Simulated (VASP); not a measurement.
Output of a VASP run:

### OSZICAR
```
       N       E                     dE             d eps       ncg     rms          rms(c)
DAV:   1     0.260244622781E+03    0.26024E+03   -0.12446E+04  2544   0.196E+03
DAV:   2     0.274822364557E+02   -0.23276E+03   -0.22909E+03  2544   0.516E+02
DAV:   3    -0.752927236027E+01   -0.35012E+02   -0.34530E+02  2852   0.189E+02
DAV:   4    -0.913553781441E+01   -0.16063E+01   -0.16027E+01  2896   0.464E+01
DAV:   5    -0.918701885743E+01   -0.51481E-01   -0.51469E-01  3528   0.792E+00    0.352E+00
DAV:   6    -0.910108227323E+01    0.85937E-01   -0.45001E-02  2924   0.261E+00    0.201E+00
DAV:   7    -0.905932860115E+01    0.41754E-01   -0.50899E-02  2712   0.205E+00    0.118E+00
DAV:   8    -0.905843180861E+01    0.89679E-03   -0.65675E-03  3660   0.634E-01    0.130E-01
DAV:   9    -0.905858193977E+01   -0.15013E-03   -0.46068E-04  3064   0.342E-01    0.309E-02
DAV:  10    -0.905861253616E+01   -0.30596E-04   -0.28770E-05  2880   0.643E-02    0.125E-02
DAV:  11    -0.905861552444E+01   -0.29883E-05   -0.45648E-06  2936   0.246E-02    0.677E-03
DAV:  12    -0.905861587495E+01   -0.35051E-06   -0.33720E-07  1696   0.658E-03
   1 F= -.90586159E+01 E0= -.90585138E+01  d E =-.204138E-03  mag=    -0.0000    -0.0000    -0.0000
       N       E                     dE             ncg
       N       E                     dE             ncg
```

### OUTCAR
```
------------------------ aborting loop because EDIFF is reached ----------------------------------------
  FORCE on cell =-STRESS in cart. coord.  units (eV):
  Direction    XX          YY          ZZ          XY          YZ          ZX
  --------------------------------------------------------------------------------------
  Total        0.0164407      0.0164407      0.0164407      0.0000000      0.0000000      0.0000000
  in kB        0.3878524      0.3878524      0.3878524      0.0000000      0.0000000      0.0000000
  external PRESSURE =       0.3878524 kB  Pullay stress =       0.0000000 kB
  volume of cell :       67.91
      direct lattice vectors                 reciprocal lattice vectors
     0.000000000  3.238260056  3.238260056    -0.154403906  0.154403906  0.154403906
     3.238260056  0.000000000  3.238260056     0.154403906 -0.154403906  0.154403906
     3.238260056  3.238260056  0.000000000     0.154403906  0.154403906 -0.154403906
 POSITION                                       TOTAL-FORCE (eV/Angst)
 -----------------------------------------------------------------------------------
      0.00000      0.00000      0.00000        -0.000000     -0.000000     -0.000000
      1.61913      1.61913      1.61913         0.000000      0.000000      0.000000
 -----------------------------------------------------------------------------------
    total drift:                                0.000000      0.000000      0.000000
  FREE ENERGIE OF THE ION-ELECTRON SYSTEM (eV)
  ---------------------------------------------------
  free  energy   TOTEN  =        -9.0586158750 eV

  energy  without entropy=       -9.0584117370  energy(sigma->0) =       -9.05851381

 Ion:    1  E_soc:     -0.1220777

 Ion:    2  E_soc:     -0.1220777
```
(Selected blocks of OUTCAR.)

File POSCAR:
```
Sn
1
    0.0000000000     3.2382600560     3.2382600560
    3.2382600560     0.0000000000     3.2382600560
    3.2382600560     3.2382600560     0.0000000000
Sn
2
Direct
  0.0000000000   0.0000000000   0.0000000000
  0.2500000000   0.2500000000   0.2500000000
```

Reconstruct the remaining input files.

One answer among several that fit: the input of the run itself, LDA (Ceperley-Alder, Perdew-Zunger) with spin-orbit coupling, plane waves, VASP's LDA PAW potentials (set 64).

### KPOINTS_OPT
```
k-points along high-symmetry lines
8
Line-mode
Reciprocal
  0.000000   0.000000   0.000000 ! GAMMA
  0.500000   0.000000   0.500000 ! X

  0.500000   0.000000   0.500000 ! X
  0.625000   0.250000   0.625000 ! U

  0.375000   0.375000   0.750000 ! K
  0.000000   0.000000   0.000000 ! GAMMA

  0.000000   0.000000   0.000000 ! GAMMA
  0.500000   0.500000   0.500000 ! L

  0.500000   0.500000   0.500000 ! L
  0.500000   0.250000   0.750000 ! W

  0.500000   0.250000   0.750000 ! W
  0.500000   0.000000   0.500000 ! X
```

### KPOINTS
```
kpoints
0
Gamma
9 9 9
```

### INCAR
```
! general
SYSTEM      =  Sn
PREC        =  Accurate
ENCUT       =  400
LREAL       =  .False.
LASPH       =  .True.

! electronic loop
EDIFF       =  1E-6
NELM        =  100
ALGO        =  Normal
LMAXMIX     =  4

! smearing
ISMEAR      =  0
SIGMA       =  0.05

! functional
GGA_COMPAT  =  .False.

! spin
MAGMOM      =  6*0
LSORBIT     =  .True.

! output
LWAVE       =  .False.
LCHARG      =  .False.
```

POTCAR, in this order: Sn_d (LDA.64 set). Program: vasp_ncl.

The compound is Sn in the diamond structure, grey tin, stable below 13 °C. It was relaxed first.
